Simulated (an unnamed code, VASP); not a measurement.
# Al (Al wire along [100], 37 atoms a period) in two plane-wave programs, part 2 of 2

Wanted: the spread between two codes on one cell, functional and k mesh. Of the first pair: The structure shown is the start of the unnamed-code relaxation below; VASP solves that cell, so the two are compared at the walk's first step.

VASP 6.6.1 and the unnamed code.

So far. Step 4 (Comparison): The forces differ by 0.3 meV/Å r.m.s., which is 0.3 % of the r.m.s. force of 0.093 eV/Å (both taken over all components). Step 5 (unnamed code: relaxation, PBE): This is the run of step 2 again, met here at its other cell.

### 6. VASP: single point, PBE, cell relaxed in part, pair 2

Level of this step: PBE; plane waves and PAW (Al) (VASP).

The same cell, functional, mesh and smearing now go to VASP, with its own data sets.

The input, INCAR:

```
SYSTEM = Al
PREC = Accurate
ENCUT = 500
EDIFF = 1E-06
NELM = 120
ISMEAR = -1
SIGMA = 0.05
LREAL = Auto
ALGO = Normal
GGA = PE
NBANDS = 84
LORBIT = 11
LWAVE = .FALSE.
LCHARG = .FALSE.
ISIF = 2
LASPH = .TRUE.
GGA_COMPAT = .FALSE.
KPAR = 4
```

The input, POSCAR:

```
Al
1.0
   18.9200000000      0.0000000000      0.0000000000
    0.0000000000     18.9200000000      0.0000000000
    0.0000000000      0.0000000000      3.9453755597
Al
37
Direct
    0.1835023736      0.3944206026      0.0000000000
    0.1835023736      0.6055793974      0.0000000000
    0.2870783057      0.2870783057      0.0000000000
    0.2872041029      0.5000000000      0.0000000000
    0.2870783057      0.7129216943      0.0000000000
    0.3944206026      0.1835023736      0.0000000000
    0.3935610530      0.3935610530      0.0000000000
    0.3935610530      0.6064389470      0.0000000000
    0.3944206026      0.8164976264      0.0000000000
    0.5000000000      0.2872041029      0.0000000000
    0.5000000000      0.5000000000      0.0000000000
    0.5000000000      0.7127958971      0.0000000000
    0.6055793974      0.1835023736      0.0000000000
    0.6064389470      0.3935610530      0.0000000000
    0.6064389470      0.6064389470      0.0000000000
    0.6055793974      0.8164976264      0.0000000000
    0.7129216943      0.2870783057      0.0000000000
    0.7127958971      0.5000000000      0.0000000000
    0.7129216943      0.7129216943      0.0000000000
    0.8164976264      0.3944206026      0.0000000000
    0.8164976264      0.6055793974      0.0000000000
    0.1779353171      0.5000000000      0.5000000000
    0.2874643548      0.3920184022      0.5000000000
    0.2874643548      0.6079815978      0.5000000000
    0.3920184022      0.2874643548      0.5000000000
    0.3929300159      0.5000000000      0.5000000000
    0.3920184022      0.7125356452      0.5000000000
    0.5000000000      0.1779353171      0.5000000000
    0.5000000000      0.3929300159      0.5000000000
    0.5000000000      0.6070699841      0.5000000000
    0.5000000000      0.8220646829      0.5000000000
    0.6079815978      0.2874643548      0.5000000000
    0.6070699841      0.5000000000      0.5000000000
    0.6079815978      0.7125356452      0.5000000000
    0.7125356452      0.3920184022      0.5000000000
    0.7125356452      0.6079815978      0.5000000000
    0.8220646829      0.5000000000      0.5000000000
```

The input, KPOINTS:

```
Automatic mesh
0
Gamma
1 1 20
0 0 0
```

Potentials, in the order of the species: Al (PBE family, release 64).

Run with:

```bash
$ mpirun -np 4 vasp_std
```

The log of the run:

```text
[... set-up lines as in an earlier step ...]
 entering main loop
       N       E                     dE             d eps       ncg     rms          rms(c)
DAV:   1     0.325374447921E+03    0.32537E+03   -0.33237E+04  1856   0.928E+02
DAV:   2    -0.105859997007E+03   -0.43123E+03   -0.40393E+03  2300   0.155E+02
DAV:   3    -0.134476648446E+03   -0.28617E+02   -0.27446E+02  2440   0.373E+01
DAV:   4    -0.135785792636E+03   -0.13091E+01   -0.13013E+01  2864   0.892E+00
[...]
DAV:  21    -0.127233373871E+03   -0.79839E-05   -0.34997E-07  1512   0.120E-03    0.521E-04
DAV:  22    -0.127233375801E+03   -0.19298E-05   -0.12705E-07  1232   0.908E-04    0.218E-04
DAV:  23    -0.127233375919E+03   -0.11817E-06   -0.38022E-08  1256   0.578E-04
   1 F= -.12723338E+03 E0= -.12718153E+03  d E =-.103700E+00
```

OUTCAR, selected parts (step 6):

```text
  Total        0.0064862      0.0064862     -0.0005595      0.0000000      0.0000000      0.0000000
  in kB        0.0073581      0.0073581     -0.0006347      0.0000000      0.0000000      0.0000000
  external PRESSURE =       0.0046939 kB  Pullay stress =       0.0000000 kB

 POSITION                                       TOTAL-FORCE (eV/Angst)
 -----------------------------------------------------------------------------------
      3.47186      7.46244      0.00000         0.003189      0.002946      0.000000
      3.47186     11.45756      0.00000         0.003189     -0.002946      0.000000
      5.43152      5.43152      0.00000         0.004558      0.004558     -0.000000
      5.43390      9.46000      0.00000        -0.000301      0.000000     -0.000000
      5.43152     13.48848      0.00000         0.004558     -0.004558      0.000000
      7.46244      3.47186      0.00000         0.002946      0.003189      0.000000
      7.44618      7.44618      0.00000         0.003489      0.003489      0.000000
      7.44618     11.47382      0.00000         0.003489     -0.003489     -0.000000
      7.46244     15.44814      0.00000         0.002946     -0.003189      0.000000
      9.46000      5.43390      0.00000         0.000000     -0.000301      0.000000
      9.46000      9.46000      0.00000         0.000000      0.000000      0.000000
      9.46000     13.48610      0.00000         0.000000      0.000301      0.000000
     11.45756      3.47186      0.00000        -0.002946      0.003189      0.000000
     11.47382      7.44618      0.00000        -0.003489      0.003489      0.000000
[...]
-----------------------------------------------------------------------------------
    total drift:                               -0.000000     -0.000000      0.000000

  FREE ENERGIE OF THE ION-ELECTRON SYSTEM (eV)
  ---------------------------------------------------
  free  energy   TOTEN  =      -127.2333759188 eV

  energy  without entropy=     -127.1296760920  energy(sigma->0) =     -127.18152601

[... 1 part as in an earlier step ...]

[... 2 further parts left out ...]
[key lines of the parts left out:]
E-fermi :   1.1461
```

### 7. Differences

What differs besides the data sets and the points named for the pairs above, as far as they apply: the cutoff is 420 eV in the unnamed code and 500 eV in VASP (PREC = Accurate, projectors in real space); the unnamed code's pressure holds a Pulay correction, VASP's none. Total energies have different zeros and are not compared.

The two programs side by side:

```csv
quantity,unnamed code,VASP,difference
pressure (GPa),0.01,0.00,+0.01
```

The largest component of a force difference here is 4 meV/Å.

### 8. What came out

```yaml
r_m_s_force_difference_single_point_pbe_start_cell_pair_1: 0.3 meV/Å
difference_in_pressure_single_point_pbe_cell_relaxed_in_part_pair_2: 0.0059 GPa
```

In words: The r.m.s. force difference is 0.3 meV/Å (single point, PBE, start cell, pair 1), within the 12 meV/Å picked in this series as the mark of a large difference. Such differences can come from data sets, numerical settings and the points named under the comparisons, not from the functional's error against experiment.

[Lines on the potential files, build, host, timing and source positions are cut from VASP's logs without a mark.]

[Logs are printed without paths, hosts, clocks, repeated set-up lines and the standing remarks that a program may print on its own settings, such as how far it seeks lower states.]

[Hosts, paths, dates, database ids (printed as entryN), source tags and the programs' standing remarks are cut or masked in the printed files.]

[VASP runs that did not converge can be left out without a line of their own.]
